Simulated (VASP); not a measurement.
# Ta2Ni in VASP: single point with PBE

Aim: the single point of Ta2Ni with PBE.

Program: VASP 6.6.1. These are calculated values, not measurements. Logs are shortened: lines on timing, memory, paths and dates and some standing lists are left out, and cuts for length are marked.

## (1) The cell of the first run

The typed cell holds 6 atoms: a = 5.590 Å, b = 6.578 Å, c = 2.750 Å, α = 90.00°, β = 90.00°, γ = 90.00°.

## (2) Single point, PBE, collinear spin, ferromagnetic start

The input, INCAR:

```
SYSTEM = Ta2Ni
PREC     = Accurate       ! precision mode
ENCUT    = 600            ! plane-wave cutoff, eV
EDIFF    = 1E-6           ! SCF threshold, eV
ISMEAR   = 0              ! smearing method
SIGMA    = 0.1            ! smearing width, eV
LREAL    = .FALSE.        ! projectors in reciprocal space
LASPH    = .TRUE.         ! aspherical terms in the spheres
NELM     = 200            ! most SCF steps
ALGO     = Normal         ! electronic algorithm
ISIF     = 2              ! what is computed and relaxed
LWAVE    = .FALSE.        ! write WAVECAR
LCHARG   = .FALSE.        ! write CHGCAR
ISPIN    = 2              ! spin polarisation
MAGMOM   = 0 0 0 0 2 2    ! initial moments
LORBIT   = 11             ! projections on sites
LMAXMIX  = 4              ! l up to which the mixer works
GGA      = PE             ! functional
NBANDS   = 45             ! bands
GGA_COMPAT= .FALSE.
```

The input, KPOINTS:

```
Automatic mesh
0
G
  4 4 6
  0 0 0
```

The input, POSCAR:

```
Ta2Ni
1.0
    5.5898824347      0.0000000000      0.0000000000
    0.0000000000      6.5780321416      0.0000000000
    0.0000000000      0.0000000000      2.7503988417
Ta Ni
4 2
Direct
    0.2521046699      0.1911088835      0.2111418416
    0.2478953301      0.8088911165      0.7111418416
    0.7521046699      0.8088911165      0.7111418416
    0.7478953301      0.1911088835      0.2111418416
    0.0000000000      0.5280479328      0.2112277867
    0.5000000000      0.4719520672      0.7112277867
```

Potentials or basis: VASP PAW PBE potentials, release 64 (Ta_pv, Ni).

Launch:

```sh
$ cat potpaw_PBE.64/Ta_pv/POTCAR potpaw_PBE.64/Ni/POTCAR > POTCAR
$ mpirun -np 1 vasp_std > vasp.out
```

OUTCAR:

```text
SYSTEM = Ta2Ni
   PREC = Accurate
   ENCUT = 600
   EDIFF = 1E-6
   ISMEAR = 0
   LREAL = .FALSE.
   LASPH = .TRUE.
   NELM = 200
   ISIF = 2
   ISPIN = 2
   LORBIT = 11
   GGA = PE

 ion  position               nearest neighbor table
   1  0.252  0.191  0.211-   5 2.63   6 2.69   6 2.69   4 2.77   4 2.82   2 2.87   2 2.87
   2  0.248  0.809  0.711-   6 2.63   5 2.69   5 2.69   3 2.77   3 2.82   1 2.87   1 2.87
   3  0.752  0.809  0.711-   6 2.63   5 2.69   5 2.69   2 2.77   2 2.82   4 2.87   4 2.87
   4  0.748  0.191  0.211-   5 2.63   6 2.69   6 2.69   1 2.77   1 2.82   3 2.87   3 2.87
   5  0.000  0.528  0.211-   1 2.63   4 2.63   3 2.69   2 2.69   2 2.69   3 2.69
   6  0.500  0.472  0.711-   2 2.63   3 2.63   1 2.69   4 2.69   1 2.69   4 2.69

  LATTYP: Found a simple orthorhombic cell.
 ALAT       =     2.7503988417
 B/A-ratio  =     2.0323897574
 C/A-ratio  =     2.3916648167

  Lattice vectors:

 A1 = (   0.0000000000,   0.0000000000,   2.7503988417)
 A2 = (   5.5898824347,   0.0000000000,   0.0000000000)
 A3 = (   0.0000000000,   6.5780321416,   0.0000000000)

Analysis of symmetry for initial positions (statically):
=====================================================================
 Subroutine PRICEL returns:
 Original cell was already a primitive cell.

 Routine SETGRP: Setting up the symmetry group for a
 simple orthorhombic supercell.

 Subroutine GETGRP returns: Found  4 space group operations
 (whereof  2 operations were pure point group operations)
 out of a pool of  8 trial point group operations.

The static configuration has the point symmetry C_1h.
 The point group associated with its full space group is C_2v.

Analysis of symmetry for dynamics (positions and initial velocities):
=====================================================================
 Subroutine PRICEL returns:
 Original cell was already a primitive cell.

 Routine SETGRP: Setting up the symmetry group for a
 simple orthorhombic supercell.

 Subroutine GETGRP returns: Found  4 space group operations
 (whereof  2 operations were pure point group operations)
 out of a pool of  8 trial point group operations.

The dynamic configuration has the point symmetry C_1h.
 The point group associated with its full space group is C_2v.

Analysis of structural, dynamic, and magnetic symmetry:
=====================================================================
 Subroutine PRICEL returns:
 Original cell was already a primitive cell.

 Routine SETGRP: Setting up the symmetry group for a
 simple orthorhombic supercell.

 Subroutine GETGRP returns: Found  4 space group operations
 (whereof  2 operations were pure point group operations)
 out of a pool of  8 trial point group operations.

The overall configuration has the point symmetry C_1h.
 The point group associated with its full space group is C_2v.

 Subroutine INISYM returns: Found  4 space group operations
 (whereof  2 operations are pure point group operations),
 and found     1 'primitive' translations

----------------------------------------------------------------------------------------

                                     Primitive cell

  volume of cell :     101.1333

  direct lattice vectors                    reciprocal lattice vectors
     5.589882435  0.000000000  0.000000000     0.178894639  0.000000000  0.000000000
     0.000000000  6.578032142  0.000000000     0.000000000  0.152021148  0.000000000
     0.000000000  0.000000000  2.750398842     0.000000000  0.000000000  0.363583632

  length of vectors
     5.589882435  6.578032142  2.750398842     0.178894639  0.152021148  0.363583632

  position of ions in fractional coordinates (direct lattice)
     0.252104670  0.191108884  0.211141842
     0.247895330  0.808891117  0.711141842
     0.752104670  0.808891117  0.711141842
     0.747895330  0.191108884  0.211141842
     0.000000000  0.528047933  0.211227787
     0.500000000  0.471952067  0.711227787

  ion indices of the primitive-cell ions
   primitive index   ion index
                 1           1
                 2           2
                 3           3
                 4           4
                 5           5
                 6           6

----------------------------------------------------------------------------------------

 KPOINTS: Automatic mesh

Automatic generation of k-mesh.
 Grid dimensions read from file:
 generate k-points for:    4    4    6

 Generating k-lattice:

  Cartesian coordinates                     Fractional coordinates (reciprocal lattice)
     0.044723660  0.000000000  0.000000000     0.250000000  0.000000000  0.000000000
     0.000000000  0.038005287  0.000000000     0.000000000  0.250000000  0.000000000
     0.000000000  0.000000000  0.060597272     0.000000000  0.000000000  0.166666667

  Length of vectors
     0.044723660  0.038005287  0.060597272

  Shift w.r.t. Gamma in fractional coordinates (k-lattice)
     0.000000000  0.000000000  0.000000000

 Subroutine IBZKPT returns following result:
 ===========================================

 Found     36 irreducible k-points:

 Following reciprocal coordinates:
            Coordinates               Weight
  0.000000  0.000000  0.000000      1.000000
  0.250000  0.000000  0.000000      2.000000
  0.500000  0.000000  0.000000      1.000000
  0.000000  0.250000  0.000000      2.000000
  0.250000  0.250000  0.000000      4.000000
  0.500000  0.250000  0.000000      2.000000
[... 16 lines left out ...]
  0.250000  0.250000  0.333333      8.000000
  0.500000  0.250000  0.333333      4.000000
 [... further k-points ...]
   k-points           NKPTS =     36   k-points in BZ     NKDIM =     36   number of bands    NBANDS=     45
   number of dos      NEDOS =    301   number of ions     NIONS =      6
   total plane-waves  NPLWV =  62208
   dimension x,y,z NGX =    48 NGY =   54 NGZ =   24
   dimension x,y,z NGXF=    96 NGYF=  108 NGZF=   48
   ions per type =               4   2
   NGX,Y,Z   is equivalent  to a cutoff of  14.28, 13.65, 14.51 a.u.
   NGXF,Y,Z  is equivalent  to a cutoff of  28.55, 27.29, 29.01 a.u.
 SYSTEM =  Ta2Ni
   PREC   = accura    normal or accurate (medium, high low for compatibility)
   ISTART =      0    job   : 0-new  1-cont  2-samecut
   ICHARG =      2    charge: 1-file 2-atom 10-const
   ISPIN  =      2    spin polarized calculation?
   LNONCOLLINEAR =      F non collinear calculations
   LSORBIT =      F    spin-orbit coupling
   LASPH  =      T    aspherical Exc in radial PAW
   ENCUT  =  600.0 eV  44.10 Ry    6.64 a.u.  11.16 13.14  5.49*2*pi/ulx,y,z
   NELM   =    200;   NELMIN=  2; NELMDL= -5     # of ELM steps
   EDIFF  = 0.1E-05   stopping-criterion for ELM
   LREAL  =      F    real-space projection
   EDIFFG = 0.1E-04   stopping-criterion for IOM
   NSW    =      0    number of steps for IOM
   IBRION =     -1    ionic relax: 0-MD 1-quasi-New 2-CG
   NFREE  =      0    steps in history (QN), initial steepest desc. (CG)
   ISIF   =      2    stress and relaxation
   ISYM   =      2    0-nonsym 1-usesym 2-fastsym
   POTIM  = 0.5000    time-step for ionic-motion
   TEBEG  =    0.0;   TEEND  =   0.0 temperature during run
   PSTRESS=    0.0 pullay stress
   NELECT =      64.0000    total number of electrons
   NUPDOWN=      -1.0000    fix difference up-down
   EMIN   =  10.00;   EMAX   =-10.00  energy-range for DOS
   EFERMI =   0.00;   METHOD = LEGACY
   ISMEAR =     0;   SIGMA  =   0.10  broadening in eV -4-tet -1-fermi 0-gaus
   EFERMI_NEDOS =   21; number of points for ismear=-14 and -15
   IALGO  =     38    algorithm
   IMIX   =      4    mixing-type and parameters
     AMIX     =   0.40;   BMIX     =  1.00
     AMIX_MAG =   1.60;   BMIX_MAG =  1.00
  volume/ion in A,a.u.               =      16.86       113.75
  Fermi-wavevector in a.u.,A,eV,Ry     =   1.405519  2.656046 26.878085  1.975484
  Thomas-Fermi vector in A             =   2.527972
   LORBIT       =     11    0 simple, 1 ext, 2 COOP (PROOUT), +10 PAW based schemes
   GGA     = PE    functional components
   LHFCALC =     F    Hartree Fock is set to
   AEXX    =    0.0000 exact exchange contribution
   IVDW    =     0    specifies the selected vdW correction
   LEPSILON=     F    determine dielectric tensor
   LRPA    =     F    only Hartree local field effects (RPA)
 spin polarized calculation
 Gauss-broadening in eV      SIGMA  =   0.10
  energy-cutoff  :      600.00
  volume of cell :      101.13
 maximum number of plane-waves:      3398
 NGX is ok and might be reduce to    48
   NGX = 23   NGY = 27   NGZ = 11

 number of electron      64.0000001 magnetization       0.0002658

 number of electron      64.0000001 magnetization      -0.0006005

 Free energy of the ion-electron system (eV)
  ---------------------------------------------------
  ext. energy  EPLUGINS =         0.00000000
  ---------------------------------------------------
  free energy    TOTEN  =       -56.06825141 eV

  energy without entropy =      -56.04319082  energy(sigma->0) =      -56.05572111

 E-fermi :   5.9697     XC(G=0): -12.2940

 val. band max:        5.9596126898   @ k =   0.2500   0.2500   0.1667
 cond. band min:       6.0052782743   @ k =   0.2500   0.5000   0.0000
 fundamental gap:      0.0456655845
 Fermi energy:         5.9696684696

 spin component 1

 k-point     1 :       0.0000    0.0000    0.0000
  band No.  band energies     occupation
      1     -28.7289      1.00000
      2     -28.6273      1.00000
      3     -28.5167      1.00000
      4     -28.3866      1.00000
      5     -27.9238      1.00000
      6     -27.8317      1.00000
[... 36 lines left out ...]
     43      10.8267      0.00000
     44      10.9963      0.00000
[... 1040 lines left out ...]
      4     -28.4640      1.00000
      5     -28.1434      1.00000
      6     -28.1434      1.00000
[... 36 lines left out ...]
     43       9.6642      0.00000
     44       9.6642      0.00000

 [... further k-points ...]

 spin component 2

 k-point     1 :       0.0000    0.0000    0.0000
  band No.  band energies     occupation
      1     -28.7289      1.00000
      2     -28.6273      1.00000
      3     -28.5167      1.00000
      4     -28.3866      1.00000
      5     -27.9238      1.00000
      6     -27.8316      1.00000
[... 36 lines left out ...]
     43      10.8267      0.00000
     44      10.9962      0.00000
[... 1040 lines left out ...]
      4     -28.4640      1.00000
      5     -28.1434      1.00000
      6     -28.1434      1.00000
[... 36 lines left out ...]
     43       9.6641      0.00000
     44       9.6642      0.00000

 [... further k-points ...]

 [bands above 44 left out]

------------------------ aborting loop because EDIFF is reached ----------------------------------------

  FORCE on cell =-STRESS in cart. coord.  units (eV):
  Direction    XX          YY          ZZ          XY          YZ          ZX
  --------------------------------------------------------------------------------------
  -------------------------------------------------------------------------------------
  Total        0.0645902      0.0036642      0.0521181      0.0000000      0.0000000      0.0000000
  in kB        1.0232523      0.0580495      0.8256669      0.0000000      0.0000000      0.0000000
  external PRESSURE =       0.6356562 kB  Pullay stress =       0.0000000 kB

 VOLUME and BASIS-vectors are now :
 -----------------------------------------------------------------------------
  energy-cutoff  :      600.00
  volume of cell :      101.13
      direct lattice vectors                 reciprocal lattice vectors
     5.589882435  0.000000000  0.000000000     0.178894639  0.000000000  0.000000000
     0.000000000  6.578032142  0.000000000     0.000000000  0.152021148  0.000000000
     0.000000000  0.000000000  2.750398842     0.000000000  0.000000000  0.363583632

 POSITION                                       TOTAL-FORCE (eV/Angst)
 -----------------------------------------------------------------------------------
      1.40924      1.25712      0.58072        -0.024842     -0.006110      0.000239
      1.38571      5.32091      1.95592         0.024842      0.006110      0.000239
      4.20418      5.32091      1.95592        -0.024842      0.006110      0.000239
      4.18065      1.25712      0.58072         0.024842     -0.006110      0.000239
      0.00000      3.47352      0.58096        -0.000000     -0.002519     -0.000479
      2.79494      3.10452      1.95616        -0.000000      0.002519     -0.000479
 -----------------------------------------------------------------------------------
    total drift:                                0.000000      0.000000     -0.000064

  FREE ENERGIE OF THE ION-ELECTRON SYSTEM (eV)
  ---------------------------------------------------
  free  energy   TOTEN  =       -56.0682514104 eV

  energy  without entropy=      -56.0431908178  energy(sigma->0) =      -56.05572111

 total charge

# of ion       s       p       d       tot
------------------------------------------
    1        0.400   6.140   2.401   8.941
    2        0.400   6.140   2.401   8.941
    3        0.400   6.140   2.401   8.941
    4        0.400   6.140   2.401   8.941
    5        0.503   0.422   8.356   9.280
    6        0.503   0.422   8.356   9.280
--------------------------------------------------
tot          2.606  25.404  26.315  54.325

 magnetization (x)

# of ion       s       p       d       tot
------------------------------------------
    1        0.000   0.000   0.000   0.000
    2        0.000   0.000   0.000   0.000
    3        0.000   0.000   0.000   0.000
    4        0.000   0.000   0.000   0.000
    5       -0.000  -0.000  -0.000  -0.000
    6       -0.000  -0.000  -0.000  -0.000
--------------------------------------------------
tot         -0.000  -0.000  -0.000  -0.000
```

Run time: 8 min. Hardware: 1 thread of Intel Xeon 6975P-C, shared host; peak memory 0.47 GiB.

Results:

| Property | Result |
| --- | --- |
| Free energy | -56.0683 eV |
| Pressure | 0.1 GPa |
| Largest force | 0.026 eV/Å |
| Band gap on the k mesh | zero (filled and empty bands overlap) |
| Net moment | 0.00 μB per cell |
| Valence electrons inside the program's atomic spheres | Ta 8.94; Ni 9.28 |

Forces on the atoms (eV/Å):
```
Ta  -0.025 -0.006  0.000
Ta   0.025  0.006  0.000
Ta  -0.025  0.006  0.000
Ta   0.025 -0.006  0.000
Ni   0.000 -0.003  0.000
Ni   0.000  0.003  0.000
```

Stress tensor (GPa, compression positive):
```
0.10 0.00 0.00
0.00 0.01 0.00
0.00 0.00 0.08
```

Caveat: the k points lie up to 0.38 Å⁻¹ apart; the starting moments collapsed, and a magnetic state may lie lower; spin-orbit coupling is left out, which moves the levels of the heavy elements.
